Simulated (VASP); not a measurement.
Calculation: optB86b-vdW, VASP's PBE PAW potentials (set 64) (plane waves; VASP 6.6.1).

VASP ran on this input.

**KPOINTS**
```
Regular mesh
0
gamma
 13 13 13
0 0 0
```

POSCAR:
```
TaC
1
    0.0000000000     2.2300000000     2.2300000000
    2.2300000000     0.0000000000     2.2300000000
    2.2300000000     2.2300000000     0.0000000000
Ta C
1 1
Direct
  0.0000000000   0.0000000000   0.0000000000
  0.5000000000   0.5000000000   0.5000000000
```

INCAR:
```
SYSTEM  =  TaC
PREC  =  Accurate; ENCUT  =  520; LREAL  =  .False.
LASPH  =  .True.
EDIFF  =  1E-6; NELM  =  100; ALGO  =  Normal
LMAXMIX  =  6
ISMEAR  =  1; SIGMA  =  0.1
GGA  =  MK; LUSE_VDW  =  .True.; AGGAC  =  0.0
PARAM1  =  0.1234; PARAM2  =  1.0
IBRION  =  2; NSW  =  60; ISIF  =  3
EDIFFG  =  -0.01
LWAVE  =  .False.; LCHARG  =  .False.
```

POTCAR, in this order: Ta_pv C (PBE.64 set). Program: vasp_std.

The run wrote:

### OSZICAR
```
       N       E                     dE             d eps       ncg     rms          rms(c)
DAV:   1     0.823806812865E+02    0.82381E+02   -0.83093E+03  1848   0.133E+03
DAV:   2    -0.191458931008E+02   -0.10153E+03   -0.97396E+02  2101   0.323E+02
DAV:   3    -0.222641265102E+02   -0.31182E+01   -0.30511E+01  2347   0.508E+01
DAV:   4    -0.223090451500E+02   -0.44919E-01   -0.44567E-01  2129   0.575E+00
DAV:   5    -0.223099867248E+02   -0.94157E-03   -0.93516E-03  2385   0.594E-01    0.249E+01
DAV:   6    -0.189215922215E+02    0.33884E+01   -0.16403E+01  2021   0.320E+01    0.948E+00
DAV:   7    -0.188668103753E+02    0.54782E-01   -0.33684E-01  2039   0.522E+00    0.580E+00
DAV:   8    -0.188440995657E+02    0.22711E-01   -0.67854E-02  2000   0.248E+00    0.417E-01
DAV:   9    -0.188427912373E+02    0.13083E-02   -0.12194E-02  2084   0.709E-01    0.199E-01
DAV:  10    -0.188425310156E+02    0.26022E-03   -0.19074E-03  2069   0.397E-01    0.291E-02
DAV:  11    -0.188425217827E+02    0.92329E-05   -0.57071E-05  2176   0.844E-02    0.189E-02
DAV:  12    -0.188425191216E+02    0.26611E-05   -0.12515E-05  2144   0.365E-02    0.821E-03
DAV:  13    -0.188425188886E+02    0.23296E-06   -0.38724E-07  1005   0.810E-03
   1 F= -.18842519E+02 E0= -.18842356E+02  d E =-.188425E+02
       N       E                     dE             d eps       ncg     rms          rms(c)
DAV:   1    -0.188533188321E+02   -0.10800E-01   -0.44631E-01  1866   0.958E+00    0.127E+00
DAV:   2    -0.188431704820E+02    0.10148E-01   -0.15754E-02  1887   0.162E+00    0.464E-01
DAV:   3    -0.188406639739E+02    0.25065E-02   -0.50487E-03  1986   0.788E-01    0.743E-02
DAV:   4    -0.188405389341E+02    0.12504E-03   -0.39819E-04  2199   0.244E-01    0.627E-02
DAV:   5    -0.188405449148E+02   -0.59806E-05   -0.28830E-05  2183   0.539E-02    0.713E-03
DAV:   6    -0.188405447034E+02    0.21135E-06   -0.11149E-06  1236   0.114E-02
   2 F= -.18840545E+02 E0= -.18840383E+02  d E =0.197419E-02
       N       E                     dE             d eps       ncg     rms          rms(c)
DAV:   1    -0.188492532472E+02   -0.87083E-02   -0.21986E-01  1866   0.667E+00    0.896E-01
DAV:   2    -0.188442417955E+02    0.50115E-02   -0.76531E-03  1890   0.114E+00    0.328E-01
DAV:   3    -0.188429848242E+02    0.12570E-02   -0.25660E-03  1977   0.574E-01    0.500E-02
DAV:   4    -0.188429350323E+02    0.49792E-04   -0.17661E-04  2229   0.162E-01    0.453E-02
DAV:   5    -0.188429426738E+02   -0.76415E-05   -0.13938E-05  2167   0.371E-02    0.482E-03
DAV:   6    -0.188429427925E+02   -0.11875E-06   -0.50512E-07  1041   0.828E-03
   3 F= -.18842943E+02 E0= -.18842780E+02  d E =-.423904E-03
```

File OUTCAR:
```
------------------------ aborting loop because EDIFF is reached ----------------------------------------
  FORCE on cell =-STRESS in cart. coord.  units (eV):
  Direction    XX          YY          ZZ          XY          YZ          ZX
  --------------------------------------------------------------------------------------
  Total        0.0002339      0.0002339      0.0002339      0.0000000      0.0000000      0.0000000
  in kB        0.0168252      0.0168252      0.0168252      0.0000000      0.0000000      0.0000000
  external PRESSURE =       0.0168252 kB  Pullay stress =       0.0000000 kB
  volume of cell :       22.27
      direct lattice vectors                 reciprocal lattice vectors
     0.000000000  2.233180968  2.233180968    -0.223895872  0.223895872  0.223895872
     2.233180968  0.000000000  2.233180968     0.223895872 -0.223895872  0.223895872
     2.233180968  2.233180968 -0.000000000     0.223895872  0.223895872 -0.223895872
  FREE ENERGIE OF THE ION-ELECTRON SYSTEM (eV)
  ---------------------------------------------------
  free  energy   TOTEN  =       -18.8429427925 eV

  energy  without entropy=      -18.8424552102  energy(sigma->0) =      -18.84278027

 reached required accuracy - stopping structural energy minimisation
```
(Selected blocks of OUTCAR.)

File CONTCAR:
```
TaC
   1.00000000000000
     0.0000000000000000    2.2331809683895312    2.2331809683895312
     2.2331809683895312    0.0000000000000000    2.2331809683895312
     2.2331809683895312    2.2331809683895312   -0.0000000000000000
  Ta              C
     1     1
Direct
     0.0000000000000000    0.0000000000000000    0.0000000000000000
     0.5000000000000000    0.5000000000000000    0.5000000000000000
```

The compound is TaC in the rock salt structure. This run relaxes it. Symmetry was kept, so distortions that lower it aren't found. The electron count is odd and the run is not spin-polarised, which forces a metal.
